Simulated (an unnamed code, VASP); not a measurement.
## In3GaN4 (ordered alloy, x = 0.25, built in the cubic cell of 8 atoms (invented)) in two plane-wave programs

Aim: how closely do two programs agree when they are given the same cell, functional and k mesh? The cell is generated by rule, not measured, and may not be a known phase. The cell is taken from a series of runs on this material, whose earlier steps may have relaxed, scaled, displaced or heated it; both programs get it as it stands.

Calculated with the unnamed code; plane waves, with VASP 6.6.1 beside it; r2SCAN.

## (1) The starting structure

It takes space group P-43m (No. 215, cubic). The conventional cell has a = 4.870 Å, b = 4.870 Å, c = 4.870 Å, α = 90.00°, β = 90.00°, γ = 90.00°. Ga has 4 N at 1.98 Å nearest. Nearest to In lie 4 N at 2.16 Å. N has 1 Ga at 1.98 Å and 3 In at 2.16 Å nearest. Farther neighbours and most contacts between anions are not listed.

Coordinates:

```xyz
8
Lattice="4.8704 0.0000 0.0000 0.0000 4.8704 0.0000 0.0000 0.0000 4.8704" Properties=species:S:1:pos:R:3 pbc="T T T"
Ga    0.0000    0.0000    0.0000
In    0.0000    2.4352    2.4352
In    2.4352    0.0000    2.4352
In    2.4352    2.4352    0.0000
N     1.1411    1.1411    1.1411
N     1.1411    3.7293    3.7293
N     3.7293    1.1411    3.7293
N     3.7293    3.7293    1.1411
```

## (2) the unnamed code: relaxation of cell and atoms, r2SCAN

The unnamed code runs on its PAW soft_1 files.

The relaxed volume is the usual yardstick between codes: in a stiff, nearly cubic crystal its relative difference is about their pressure difference at one cell divided by the bulk modulus.

Input file input.yaml:

```yaml
crystal:
  lattice:
    - [4.870392407, 0.0, 0.0]
    - [0.0, 4.870392407, 0.0]
    - [0.0, 0.0, 4.870392407]
  atoms:
    - { symbol: Ga, position: [0.0, 0.0, 0.0] }
    - { symbol: In, position: [0.0, 0.5, 0.5] }
    - { symbol: In, position: [0.5, 0.0, 0.5] }
    - { symbol: In, position: [0.5, 0.5, 0.0] }
    - { symbol: "N", position: [0.2343007526, 0.2343007526, 0.2343007526] }
    - { symbol: "N", position: [0.2343007526, 0.7656992474, 0.7656992474] }
    - { symbol: "N", position: [0.7656992474, 0.2343007526, 0.7656992474] }
    - { symbol: "N", position: [0.7656992474, 0.7656992474, 0.2343007526] }
kpoints:
  mp_grid: { grid: [6, 6, 6] }
hamiltonian:
  xc: r2scan
  pseudopotentials: { kind: paw, paw: { folder: soft_1 } }
scf:
  occupations: { method: gaussian, width: 0.01 }
output:
  forces: true
  stress: true
  eigenvalues: true
  write_density: true
  write_potential: true
  elf: true
  volumetric_format: npy
relax:
  adjacent_minimum: "off"
  f_tol: 0.005
  max_steps: 80
  cell: { stress_tol: 0.05 }
```

Run with:

```console
> dft run input.yaml --threads 8 --pin off --max-ram 16384MiB --backend cpu --events-out ev --progress --plain --runs-dir out
```

Numbers of over 12 decimals in the logs are rounded to 6 here.

Output:

```text
Engine: dft, x86_64-unknown-linux-gnu
Pseudopotentials: kind: paw
Pseudopotential: Ga, paw, valence charge 13, recommended cutoff 500 eV (meta_gga), soft_1/Ga.paw
Pseudopotential: In, paw, valence charge 13, recommended cutoff 500 eV (meta_gga), soft_1/In.paw
Pseudopotential: N, paw, valence charge 5, recommended cutoff 500 eV (meta_gga), soft_1/N.paw
Functional definition: r2SCAN
  parameter k0 = 0.174
  parameter k1 = 0.065
  parameter a1 = 4.9479
  exchange = r2scan_x(k0 = k0, k1 = k1, a1 = a1)
  correlation = r2scan_c
Crystal: 8 atoms, lattice volume = 115.529 Å³
Basis set: ecut = 500 eV, 2945 PW (Γ), exchange–correlation on 144×144×144 points (64 copies of the dense FFT grid, shifted against one another)
Bands: 44, of which v1, the nominal top of the filled ones, is band 36 counted from 1 (35 counted from 0)
Symmetry: 24 space group operations
Space group: P-43m (ITA 215), of the structure as read, at distance tolerance 4.9e-5 Å
k-points: 20 of 216 (time reversal used)
Non-local potential: Ga, projectors of the file, l = 0: 2, l = 1: 2, l = 2: 3, l = 3: 1
Non-local potential: In, projectors of the file, l = 0: 2, l = 1: 2, l = 2: 2, l = 3: 1
Non-local potential: N, projectors of the file, l = 0: 2, l = 1: 2, l = 2: 1
PAW form: soft (Blöchl's): semilocal exchange-correlation on the pseudo side does not see the compensation charge
PAW frozen core: Ga, regenerated for the run's functional (the file was generated under x = pbe(κ = 0.804, μ = 0.219515), c = pbe(β = 0.066725))
PAW frozen core: In, regenerated for the run's functional (the file was generated under x = pbe(κ = 0.804, μ = 0.219515), c = pbe(β = 0.066725))
PAW frozen core: N, regenerated for the run's functional (the file was generated under x = pbe(κ = 0.804, μ = 0.219515), c = pbe(β = 0.066725))
PAW one-centre angular grid: Ga, 590 points (default); XC on 160 Gauss nodes
PAW one-centre angular grid: In, 590 points (default); XC on 160 Gauss nodes
PAW one-centre angular grid: N, 302 points (default); XC on 160 Gauss nodes
Initial density: superposition of atomic densities (chi_scale 0.1, normalization cell, long waves kept (reshape's long-wave potential 0.03 eV rms))
Initial wavefunctions: pseudopotential atomic-orbital guess
Functional: x = r2scan, c = r2scan; τ floored in thin density (d = 2e-4 eV/Å³)
SCF iter   1: F=—  HF=-22168.397712 eV  |F-HF|=—  |Δ(HF+E_count)|=         —  Δρ=8.31e-2  dr2=9.13e0  dr2_τ=9.96e-1  ethr=3.10e-3  ⟨swp⟩=6.5  Hψ=3308  notcnv=0
preconditioner: auto → Resta (q_TF=auto, 2.522 Å⁻¹)  ε∞=4.3  [insulator: Δε(μ)=0.956 eV  Ē_g=16.196 eV  σ=0.010 eV  W_gap=1.00  n_scr=26 (ndim 8)  ℏωp=29.3 eV  f_vac=0.000  D(μ)=0.00/eV (n_scr^D=0)  ε∞_Penn≈4.3]
SCF iter   2: F=—  HF=-22166.518149 eV  |F-HF|=—  |Δ(HF+E_count)|=    1.88e0  Δρ=3.81e-2  dr2=1.03e0  dr2_τ=1.94e-1  ethr=3.10e-3  ⟨swp⟩=3.0  Hψ=1934  notcnv=0  defer=73
SCF iter   3: F=—  HF=-22166.691392 eV  |F-HF|=—  |Δ(HF+E_count)|=   1.73e-1  Δρ=1.58e-2  dr2=2.55e-1  dr2_τ=1.52e-2  ethr=1.43e-3  ⟨swp⟩=2.0  Hψ=894  notcnv=0  defer=73
SCF iter   4: F=—  HF=-22166.684186 eV  |F-HF|=—  |Δ(HF+E_count)|=   7.21e-3  Δρ=2.70e-3  dr2=6.79e-3  dr2_τ=4.60e-4  ethr=3.55e-4  ⟨swp⟩=2.4  Hψ=1141  notcnv=0  defer=73
SCF iter   5: F=—  HF=-22166.687188 eV  |F-HF|=—  |Δ(HF+E_count)|=   3.00e-3  Δρ=1.38e-3  dr2=1.31e-3  dr2_τ=2.31e-5  ethr=9.43e-6  ⟨swp⟩=2.0  Hψ=1594  notcnv=0  defer=73
SCF iter   6: F=—  HF=-22166.686706 eV  |F-HF|=—  |Δ(HF+E_count)|=   4.82e-4  Δρ=3.17e-4  dr2=1.28e-4  dr2_τ=3.58e-6  ethr=1.82e-6  ⟨swp⟩=2.0  Hψ=1605  notcnv=0  defer=73
SCF iter   7: F=—  HF=-22166.686674 eV  |F-HF|=—  |Δ(HF+E_count)|=   3.11e-5  Δρ=8.53e-5  dr2=6.58e-6  dr2_τ=3.37e-7  ethr=1.78e-7  ⟨swp⟩=2.0  Hψ=1522  notcnv=0  defer=73
SCF iter   8: F=—  HF=-22166.686681 eV  |F-HF|=—  |Δ(HF+E_count)|=   6.30e-6  Δρ=2.58e-5  dr2=6.77e-7  dr2_τ=2.64e-8  ethr=9.14e-9  ⟨swp⟩=2.0  Hψ=1577  notcnv=0  defer=73
SCF iter   9: F=-22166.686681 eV  HF=-22166.686681 eV  |F-HF|=3.18e-9  |Δ(HF+E_count)|=   1.39e-7  Δρ=4.47e-6  dr2=2.92e-8  dr2_τ=1.85e-9  ethr=1.39e-10  ⟨swp⟩=15.2  Hψ=6461  notcnv=0
SCF 1 converged in 9 iterations: F = -22166.686681 eV  dr2 = 2.92e-8
  greatest PAW one-centre occupation: 0.994 electrons in one spin orbital (limit 2), on the Ga atom at site 0 (counted from 0), in its partial waves of l = 2
relax step   1: F+E_penalty+E_count = -22166.68668085 eV  Δ(F+E_penalty+E_count) = +0.000e0 eV  max|allowed force component| = 2.343e-3 eV/Å  Δτ_max = 0.0000 Å  P = +0.122 GPa  Ω = 115.529 Å³  (9 SCF iters, dr2 threshold 1.00e-7 eV, accepted)
[...]
relax step   2: F+E_penalty+E_count = -22166.68669315 eV  Δ(F+E_penalty+E_count) = -1.230e-5 eV  max|allowed force component| = 1.514e-3 eV/Å  Δτ_max = 0.0003 Å  P = -0.007 GPa  Ω = 115.627 Å³  energy of the carried Pulay correction = -2.353e-5 eV  (5 SCF iters, dr2 threshold 3.74e-8 eV, accepted)
[...]
relax step   3: F+E_penalty+E_count = -22166.68671008 eV  Δ(F+E_penalty+E_count) = -1.693e-5 eV  max|allowed force component| = 1.509e-3 eV/Å  Δτ_max = 0.0000 Å  P = -0.008 GPa  Ω = 115.627 Å³  stress off target by 7.53e-3 GPa  SCF on the basis re-selected at this cell (its energy is not comparable with the rows above)  (5 SCF iters)
basis re-selected at this cell: Δ(F+E_penalty+E_count) = -1.693e-5 eV, ΔP = -0.000 GPa vs the last step (what re-selecting the basis moved, of the pressure what is left beyond the Pulay correction that the steps carried, after the strain that the cell walked since its last selection, with what the two solves' SCF thresholds leave and, on support functions, any second-order correction that the steps lacked; it is no m [...]
SCF converged after 5 iterations
Free energy (F): -22166.686710 eV
Harris-Foulkes:  -22166.686710 eV  (|F-HF|=7.28e-12)
Internal energy: -22166.686710 eV  (E = F + TS)
E sigma→0 (E₀):  -22166.686710 eV
Fermi energy:    9.490802 eV
--- Per-component energies (eV) ---
  E_band       = -48.795859
  E_kinetic    = 1280.350263
  E_local      = -5036.332472  (includes V_loc(G=0)·N_el)
  E_nonlocal   = 1038.337608
  E_hartree    = 2341.325267
  E_xc         = -682.555305
  E_vxc        = -666.648958  (∫ρ·V_xc dr)
  E_paw        = -15245.119012  (= ΣΔE_a)
  E_vpaw       = -1387.958130  (= ΣTr[D̂ρ^β])
  E_aug_tail   = -0.000340  (compensation charges beyond the density's cutoff)
  E_vtau       = 40.805595  (kinetic-family band-sum trace: ∫τ·v_τ [+ j·A + Jᵃ·Aᵃ] dr)
  E_ewald      = -5864.818043
  E_core_change = 2.125324  (= ΣΔE_core)
  E_smearing   = -0.000000  (= −TS)
  E_closure    = -0.000000  (closes the sum)
  Σ components = -22166.686710   (vs F -22166.686710, Δ=0.00e0)
--- Forces (eV/Å), atoms counted from 1 ---
  atom   1  Ga     0.00000000    -0.00000000    -0.00000000
  atom   2  In    -0.00000000     0.00000000     0.00000000
  atom   3  In    -0.00000000     0.00000000     0.00000000
  atom   4  In    -0.00000000     0.00000000     0.00000000
  atom   5  N      0.00150869     0.00150869     0.00150869
  atom   6  N      0.00150869    -0.00150869    -0.00150869
  atom   7  N     -0.00150869     0.00150869    -0.00150869
  atom   8  N     -0.00150869    -0.00150869     0.00150869
  max |Σ_I F_I| component: 2.88e-17 eV/Å
--- Stress (GPa, compression-positive) ---
       -0.007535      -0.000000      -0.000000
       -0.000000      -0.007535      -0.000000
       -0.000000       0.000000      -0.007535
  P = ⅓ Tr σ = -0.0075 GPa (-0.075 kbar)
--- Band table (eV; the first three rows and the last of 20) ---
  k-point 0: bands = [... 32 lower, 7.1772, 9.3549, 9.3549, 9.3549, 9.6263, 12.8366, 12.8366, 12.8366, ... 4 higher]
  k-point 1: bands = [... 32 lower, 7.2085, 8.3125, 9.2082, 9.2082, 10.7411, 12.9398, 13.3057, 13.3057, ... 4 higher]
  k-point 2: bands = [... 32 lower, 7.5470, 7.5470, 8.7785, 8.7785, 11.9346, 13.0951, 14.4267, 14.4267, ... 4 higher]
  k-point 19: bands = [... 32 lower, 8.6530, 8.6530, 8.7696, 8.7696, 12.5588, 13.2851, 13.2851, 13.2851, ... 4 higher]
--- Relaxed structure (2 steps of the walk, 2 accepted, 1 SCFs on fresh bases) ---
  F+E_penalty+E_count = -22166.68671008 eV   max|allowed force component| = 1.509e-3 eV/Å   (the final SCF, on the basis selected at the relaxed cell)
  cell:  # Å, volume = 115.6268 Å³
    - [4.871764, 0, 0]
    - [0, 4.871764, 0]
    - [0, 0, 4.871764]
  atoms:
    - { symbol: Ga, position: [0, 0, 0] }
    - { symbol: In, position: [0, 0.500000, 0.500000] }
    - { symbol: In, position: [0.500000, 0, 0.500000] }
    - { symbol: In, position: [0.500000, 0.500000, 0] }
    - { symbol: N, position: [0.234265, 0.234265, 0.234265] }
    - { symbol: N, position: [0.234265, 0.765735, 0.765735] }
    - { symbol: N, position: [0.765735, 0.234265, 0.765735] }
    - { symbol: N, position: [0.765735, 0.765735, 0.234265] }
```

The job ended after 7.3 s (8 threads of AMD EPYC 7B13 (Zen 3), shared host; peak memory 0.87 GiB).

Reading the cycles: dr2 is the Hartree energy of the density residual (eV), the measure of convergence; HF is the Harris–Foulkes estimate of the energy, which meets the free energy F at convergence.

(Continued in part 2 of 2.)

[Lines on the potential files, build, host, timing and source positions are cut from VASP's logs without a mark.]

[Logs are printed without paths, hosts, clocks, repeated set-up lines and the standing remarks that a program may print on its own settings, such as how far it seeks lower states.]

[Hosts, paths, dates, database ids (printed as entryN), source tags and the programs' standing remarks are cut or masked in the printed files.]

[VASP runs that did not converge can be left out without a line of their own.]
